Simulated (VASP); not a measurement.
```
CELL_PARAMETERS angstrom
     -0.01663     3.32622     3.32622
      3.30959     0.00000     3.30959
      3.32622     3.32622    -0.01663
ATOMIC_POSITIONS crystal
  Sn 0.00000 0.00000 0.00000
  Sn 0.25000 0.25000 0.25000
```

Level of theory: PBE GGA, VASP's PBE PAW potentials (set 64) (plane waves; VASP). Run with 480 eV cut-off, 10×10×10 Γ-centred mesh, first-order Methfessel-Paxton smearing of 0.10 eV, potentials Sn_d.

Unless said otherwise, spin-orbit coupling is left out, though it shifts the bands of the heavy elements here.

Q: Estimate the energy per atom (σ→0), largest force, band gap (on the k-mesh) with the smallest direct gap where there is one.

A: 
* **band gap (on the k-mesh)**: none (metal, semimetal or under 0.01 eV)
* **energy per atom (σ→0)**: -3.845 eV/atom
* **largest force**: 0.077 eV/Å

Only differences to runs with the same potentials and settings are physical.

The compound is Sn in the diamond structure, grey tin, stable below 13 °C. This cell was strained or had an atom moved on purpose.
